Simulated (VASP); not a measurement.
All values below come from rev-vdW-DF2, VASP's PBE PAW potentials (set 64) (plane waves; VASP 6.6.1).

VASP ran on this input.

File POSCAR:
```
Yb
1
    0.0000000000     2.6547422713     2.6547422713
    2.6547422713     0.0000000000     2.6547422713
    2.6547422713     2.6547422713     0.0000000000
Yb
1
Direct
  0.0000000000   0.0000000000   0.0000000000
```

**INCAR**
```
# general
SYSTEM  =Yb
PREC    =Accurate
ENCUT   =520   # plane-wave cut-off (eV)
LREAL   =F   # projection in real space or not
LASPH   =T

# electronic loop
EDIFF   =1E-7   # SCF stop (eV)
NELM    =100   # most electronic steps
ALGO    =Normal   # blocked Davidson
LMAXMIX =6   # l cut-off of mixed one-centre charges

# smearing
ISMEAR  =-5   # tetrahedra, Bloechl

# functional
GGA     =MK
LUSE_VDW=T
AGGAC   =0.0
PARAM1  =0.1234568
PARAM2  =0.7114
ZAB_VDW =-1.8867

# ions
ISIF    =2

# output
LWAVE   =F
LCHARG  =T
LORBIT  =11
NEDOS   =601   # DOS grid
```

KPOINTS:
```
K-points
0
gamma
10 10 10
0 0 0
```

POTCAR, in this order: Yb_2 (PBE.64 set). Program: vasp_std.

Output of the run:

OSZICAR:
```
       N       E                     dE             d eps       ncg     rms          rms(c)
DAV:   1     0.471786037728E+01    0.47179E+01   -0.43686E+03   800   0.876E+02
DAV:   2     0.735155489587E+00   -0.39827E+01   -0.39503E+01   952   0.492E+01
DAV:   3     0.712418013059E+00   -0.22737E-01   -0.22737E-01  1080   0.421E+00
DAV:   4     0.712376901363E+00   -0.41112E-04   -0.41112E-04  1016   0.152E-01
DAV:   5     0.712376883237E+00   -0.18126E-07   -0.18126E-07  1008   0.340E-03    0.805E+00
DAV:   6     0.702152533449E+00   -0.10224E-01   -0.11002E-03   944   0.270E-01    0.483E+00
DAV:   7     0.696419118221E+00   -0.57334E-02   -0.25045E-03   960   0.438E-01    0.543E-02
DAV:   8     0.696378859454E+00   -0.40259E-04   -0.58669E-05   864   0.689E-02    0.131E-02
DAV:   9     0.696372961516E+00   -0.58979E-05   -0.81114E-06   936   0.249E-02    0.328E-03
DAV:  10     0.696373428791E+00    0.46728E-06   -0.21206E-06   776   0.118E-02    0.245E-03
DAV:  11     0.696373414228E+00   -0.14563E-07   -0.61194E-08   632   0.231E-03
   1 F= 0.69637341E+00 E0= 0.69637341E+00  d E =0.000000E+00
```

OUTCAR:
```
------------------------ aborting loop because EDIFF is reached ----------------------------------------
  FORCE on cell =-STRESS in cart. coord.  units (eV):
  Direction    XX          YY          ZZ          XY          YZ          ZX
  --------------------------------------------------------------------------------------
  Total       -0.0110321     -0.0110321     -0.0110321     -0.0000000     -0.0000000     -0.0000000
  in kB       -0.4723591     -0.4723591     -0.4723591     -0.0000000     -0.0000000     -0.0000000
  external PRESSURE =      -0.4723591 kB  Pullay stress =       0.0000000 kB
  volume of cell :       37.42
      direct lattice vectors                 reciprocal lattice vectors
     0.000000000  2.654742271  2.654742271    -0.188342200  0.188342200  0.188342200
     2.654742271  0.000000000  2.654742271     0.188342200 -0.188342200  0.188342200
     2.654742271  2.654742271  0.000000000     0.188342200  0.188342200 -0.188342200
 POSITION                                       TOTAL-FORCE (eV/Angst)
 -----------------------------------------------------------------------------------
      0.00000      0.00000      0.00000        -0.000000      0.000000      0.000000
 -----------------------------------------------------------------------------------
    total drift:                               -0.000000      0.000000      0.000000
  FREE ENERGIE OF THE ION-ELECTRON SYSTEM (eV)
  ---------------------------------------------------
  free  energy   TOTEN  =         0.6963734142 eV

  energy  without entropy=        0.6963734142  energy(sigma->0) =        0.69637341

 total charge

# of ion       s       p       d       tot
------------------------------------------
    1        0.502   6.270   0.333   7.105
```
(Selected blocks of OUTCAR.)

The 4f electrons are frozen in the core of the lanthanide potential, so the 4f levels are missing from the bands. Yb is divalent here, with a full 4f shell that carries no magnetic moment.

The compound is Yb in the fcc structure. It was relaxed first, which changed the volume by -9 %.
